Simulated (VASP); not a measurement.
# Li3Au (Pm-3m) in VASP: notebook, part 2 of 2

VASP 6.6.1. The steps go on from the part before.

## (3) Single point, PBEsol

This run uses another cell than the first one, of 31.14 Å³/atom.

The input, INCAR:

```
PREC = Accurate
ENCUT = 750
EDIFF = 1E-6
ISMEAR = 0
SIGMA = 0.05
LREAL = False
LASPH = True
NELM = 120
ALGO = Normal
ISIF = 2
LWAVE = False
LCHARG = False
GGA = PS
NBANDS = 18
GGA_COMPAT = False
```

The input, KPOINTS:

```
regular mesh
0
Gamma
  5 5 5
```

The input, POSCAR:

```
Li3Au
1.0
    4.9942699823      0.0000000000      0.0000000000
    0.0000000000      4.9942699823      0.0000000000
    0.0000000000      0.0000000000      4.9942699823
Au Li
1 3
Direct
    0.0000000000      0.0000000000      0.0000000000
    0.5000000000      0.0000000000      0.0000000000
    0.0000000000      0.0000000000      0.5000000000
    0.0000000000      0.5000000000      0.0000000000
```

Potentials or basis: VASP PAW PBE potentials, release 64 (Au, Li_sv).

Run with:

```console
> cat potpaw_PBE.64/Au/POTCAR potpaw_PBE.64/Li_sv/POTCAR > POTCAR
> mpirun -np 1 vasp_std > vasp.out
```

OUTCAR:

```text
PREC = Accurate
   ENCUT = 750
   EDIFF = 1E-6
   ISMEAR = 0
   LREAL = False
   LASPH = True
   NELM = 120
   ISIF = 2
   GGA = PS

 ion  position               nearest neighbor table
   1  0.000  0.000  0.000-   2 2.50   3 2.50   4 2.50   3 2.50   4 2.50   2 2.50
   2  0.500  0.000  0.000-   1 2.50   1 2.50
   3  0.000  0.000  0.500-   1 2.50   1 2.50
   4  0.000  0.500  0.000-   1 2.50   1 2.50

  LATTYP: Found a simple cubic cell.
 ALAT       =     4.9942699823

  Lattice vectors:

 A1 = (   4.9942699823,   0.0000000000,   0.0000000000)
 A2 = (   0.0000000000,   4.9942699823,   0.0000000000)
 A3 = (   0.0000000000,   0.0000000000,   4.9942699823)

Analysis of symmetry for initial positions (statically):
=====================================================================
 Subroutine PRICEL returns:
 Original cell was already a primitive cell.

 Routine SETGRP: Setting up the symmetry group for a
 simple cubic supercell.

 Subroutine GETGRP returns: Found 48 space group operations
 (whereof 48 operations were pure point group operations)
 out of a pool of 48 trial point group operations.

The static configuration has the point symmetry O_h .

Analysis of symmetry for dynamics (positions and initial velocities):
=====================================================================
 Subroutine PRICEL returns:
 Original cell was already a primitive cell.

 Routine SETGRP: Setting up the symmetry group for a
 simple cubic supercell.

 Subroutine GETGRP returns: Found 48 space group operations
 (whereof 48 operations were pure point group operations)
 out of a pool of 48 trial point group operations.

The dynamic configuration has the point symmetry O_h .

 Subroutine INISYM returns: Found 48 space group operations
 (whereof 48 operations are pure point group operations),
 and found     1 'primitive' translations

----------------------------------------------------------------------------------------

                                     Primitive cell

  volume of cell :     124.5707

  direct lattice vectors                    reciprocal lattice vectors
     4.994269982  0.000000000  0.000000000     0.200229464  0.000000000  0.000000000
     0.000000000  4.994269982  0.000000000     0.000000000  0.200229464  0.000000000
     0.000000000  0.000000000  4.994269982     0.000000000  0.000000000  0.200229464

  length of vectors
     4.994269982  4.994269982  4.994269982     0.200229464  0.200229464  0.200229464

  position of ions in fractional coordinates (direct lattice)
     0.000000000  0.000000000  0.000000000
     0.500000000  0.000000000  0.000000000
     0.000000000  0.000000000  0.500000000
     0.000000000  0.500000000  0.000000000

  ion indices of the primitive-cell ions
   primitive index   ion index
                 1           1
                 2           2
                 3           3
                 4           4

----------------------------------------------------------------------------------------

 KPOINTS: regular mesh

Automatic generation of k-mesh.
 Grid dimensions read from file:
 generate k-points for:    5    5    5

 Generating k-lattice:

  Cartesian coordinates                     Fractional coordinates (reciprocal lattice)
     0.040045893  0.000000000  0.000000000     0.200000000  0.000000000  0.000000000
     0.000000000  0.040045893  0.000000000     0.000000000  0.200000000  0.000000000
     0.000000000  0.000000000  0.040045893     0.000000000  0.000000000  0.200000000

  Length of vectors
     0.040045893  0.040045893  0.040045893

  Shift w.r.t. Gamma in fractional coordinates (k-lattice)
     0.000000000  0.000000000  0.000000000

 Subroutine IBZKPT returns following result:
 ===========================================

 Found     10 irreducible k-points:

 Following reciprocal coordinates:
            Coordinates               Weight
  0.000000  0.000000  0.000000      1.000000
  0.200000  0.000000  0.000000      6.000000
  0.400000  0.000000  0.000000      6.000000
  0.200000  0.200000  0.000000     12.000000
  0.400000  0.200000  0.000000     24.000000
  0.400000  0.400000  0.000000     12.000000
  0.200000  0.200000  0.200000      8.000000
  0.400000  0.200000  0.200000     24.000000
  0.400000  0.400000  0.200000     24.000000
  0.400000  0.400000  0.400000      8.000000
   k-points           NKPTS =     10   k-points in BZ     NKDIM =     10   number of bands    NBANDS=     18
   number of dos      NEDOS =    301   number of ions     NIONS =      4
   total plane-waves  NPLWV = 110592
   dimension x,y,z NGX =    48 NGY =   48 NGZ =   48
   dimension x,y,z NGXF=    96 NGYF=   96 NGZF=   96
   ions per type =               1   3
   NGX,Y,Z   is equivalent  to a cutoff of  15.98, 15.98, 15.98 a.u.
   NGXF,Y,Z  is equivalent  to a cutoff of  31.96, 31.96, 31.96 a.u.
 SYSTEM =  unknown system
   PREC   = accura    normal or accurate (medium, high low for compatibility)
   ISTART =      0    job   : 0-new  1-cont  2-samecut
   ICHARG =      2    charge: 1-file 2-atom 10-const
   ISPIN  =      1    spin polarized calculation?
   LNONCOLLINEAR =      F non collinear calculations
   LSORBIT =      F    spin-orbit coupling
   LASPH  =      T    aspherical Exc in radial PAW
   ENCUT  =  750.0 eV  55.12 Ry    7.42 a.u.  11.15 11.15 11.15*2*pi/ulx,y,z
   NELM   =    120;   NELMIN=  2; NELMDL= -5     # of ELM steps
   EDIFF  = 0.1E-05   stopping-criterion for ELM
   LREAL  =      F    real-space projection
   EDIFFG = 0.1E-04   stopping-criterion for IOM
   NSW    =      0    number of steps for IOM
   IBRION =     -1    ionic relax: 0-MD 1-quasi-New 2-CG
   NFREE  =      0    steps in history (QN), initial steepest desc. (CG)
   ISIF   =      2    stress and relaxation
   ISYM   =      2    0-nonsym 1-usesym 2-fastsym
   POTIM  = 0.5000    time-step for ionic-motion
   TEBEG  =    0.0;   TEEND  =   0.0 temperature during run
   PSTRESS=    0.0 pullay stress
   NELECT =      20.0000    total number of electrons
   NUPDOWN=      -1.0000    fix difference up-down
   EMIN   =  10.00;   EMAX   =-10.00  energy-range for DOS
   EFERMI =   0.00;   METHOD = LEGACY
   ISMEAR =     0;   SIGMA  =   0.05  broadening in eV -4-tet -1-fermi 0-gaus
   EFERMI_NEDOS =   21; number of points for ismear=-14 and -15
   IALGO  =     38    algorithm
   IMIX   =      4    mixing-type and parameters
     AMIX     =   0.40;   BMIX     =  1.00
     AMIX_MAG =   1.60;   BMIX_MAG =  1.00
  volume/ion in A,a.u.               =      31.14       210.16
  Fermi-wavevector in a.u.,A,eV,Ry     =   0.889774  1.681428 10.771691  0.791697
  Thomas-Fermi vector in A             =   2.011378
   LORBIT       =      0    0 simple, 1 ext, 2 COOP (PROOUT), +10 PAW based schemes
   GGA     = PS    functional components
   LHFCALC =     F    Hartree Fock is set to
   AEXX    =    0.0000 exact exchange contribution
   IVDW    =     0    specifies the selected vdW correction
   LEPSILON=     F    determine dielectric tensor
   LRPA    =     F    only Hartree local field effects (RPA)
 non-spin polarized calculation
 Gauss-broadening in eV      SIGMA  =   0.05
  energy-cutoff  :      750.00
  volume of cell :      124.57
 maximum number of plane-waves:      5824
 NGX is ok and might be reduce to    48
   NGX = 23   NGY = 23   NGZ = 23

 number of electron      19.9999998 magnetization

 Free energy of the ion-electron system (eV)
  ---------------------------------------------------
  ext. energy  EPLUGINS =         0.00000000
  ---------------------------------------------------
  free energy    TOTEN  =        -9.56054817 eV

  energy without entropy =       -9.55732572  energy(sigma->0) =       -9.55893694

 E-fermi :   0.1986     XC(G=0):  -6.5473

 val. band max:        0.1510567172   @ k =   0.4000   0.4000   0.0000
 cond. band min:       0.4178668396   @ k =   0.4000   0.4000   0.2000
 fundamental gap:      0.2668101223
 Fermi energy:         0.1985589509

 k-point     1 :       0.0000    0.0000    0.0000
  band No.  band energies     occupation
      1     -45.9587      2.00000
      2     -45.9552      2.00000
      3     -45.9552      2.00000
      4      -4.3774      2.00000
      5      -4.3105      2.00000
      6      -4.3105      2.00000
[... 187 lines left out ...]
      5      -4.4051      2.00000
      6      -4.2284      2.00000
[... 10 lines left out ...]
     17       9.3721      0.00000
     18       9.5806      0.00000

------------------------ aborting loop because EDIFF is reached ----------------------------------------

  FORCE on cell =-STRESS in cart. coord.  units (eV):
  Direction    XX          YY          ZZ          XY          YZ          ZX
  --------------------------------------------------------------------------------------
  -------------------------------------------------------------------------------------
  Total       -0.2139986     -0.2139986     -0.2139986     -0.0000000     -0.0000000     -0.0000000
  in kB       -2.7523616     -2.7523616     -2.7523616     -0.0000000     -0.0000000     -0.0000000
  external PRESSURE =      -2.7523616 kB  Pullay stress =       0.0000000 kB

 VOLUME and BASIS-vectors are now :
 -----------------------------------------------------------------------------
  energy-cutoff  :      750.00
  volume of cell :      124.57
      direct lattice vectors                 reciprocal lattice vectors
     4.994269982  0.000000000  0.000000000     0.200229464  0.000000000  0.000000000
     0.000000000  4.994269982  0.000000000     0.000000000  0.200229464  0.000000000
     0.000000000  0.000000000  4.994269982     0.000000000  0.000000000  0.200229464

 POSITION                                       TOTAL-FORCE (eV/Angst)
 -----------------------------------------------------------------------------------
      0.00000      0.00000      0.00000         0.000000      0.000000      0.000000
      2.49713      0.00000      0.00000         0.000000      0.000000      0.000000
      0.00000      0.00000      2.49713         0.000000      0.000000      0.000000
      0.00000      2.49713      0.00000         0.000000      0.000000      0.000000
 -----------------------------------------------------------------------------------
    total drift:                                0.000000      0.000000      0.000000

  FREE ENERGIE OF THE ION-ELECTRON SYSTEM (eV)
  ---------------------------------------------------
  free  energy   TOTEN  =        -9.5605481656 eV

  energy  without entropy=       -9.5573257229  energy(sigma->0) =       -9.55893694
```

OSZICAR:

```text
N       E                     dE             d eps       ncg     rms          rms(c)
DAV:   1     0.121877140412E+03    0.12188E+03   -0.10063E+04   360   0.130E+03
DAV:   2     0.459050999767E+01   -0.11729E+03   -0.10870E+03   406   0.274E+02
DAV:   3    -0.878235790145E+01   -0.13373E+02   -0.13273E+02   656   0.541E+01
DAV:   4    -0.975804029410E+01   -0.97568E+00   -0.97023E+00   516   0.188E+01
DAV:   5    -0.982371438228E+01   -0.65674E-01   -0.65661E-01   522   0.358E+00    0.404E+00
DAV:   6    -0.962183136926E+01    0.20188E+00   -0.62435E-01   398   0.480E+00    0.126E+00
DAV:   7    -0.957564012001E+01    0.46191E-01   -0.42101E-02   458   0.994E-01    0.612E-01
DAV:   8    -0.956029212138E+01    0.15348E-01   -0.31905E-02   406   0.833E-01    0.200E-01
DAV:   9    -0.956055486183E+01   -0.26274E-03   -0.15471E-03   560   0.187E-01    0.508E-02
DAV:  10    -0.956054789117E+01    0.69707E-05   -0.38341E-05   462   0.390E-02    0.155E-02
DAV:  11    -0.956054816557E+01   -0.27440E-06   -0.73960E-06   528   0.118E-02
   1 F= -.95605482E+01 E0= -.95589369E+01  d E =-.322244E-02
```

Run time: 29 s. Hardware: 1 thread of Intel Xeon 8481C, shared host; peak memory 0.33 GiB.

What came out:

| Item | Value |
| --- | --- |
| Free energy | -9.5605 eV |
| Pressure | -0.3 GPa |
| Band gap on the k mesh | zero (bands 10 and 11 overlap by 0.98 eV) |

Caveat: the PAW data sets were made with another functional, which shifts forces and pressure a little; spin-orbit coupling is left out, which moves the levels of the heavy elements.

The gap in the log of VASP goes by the Fermi energy; the results here count the filled bands.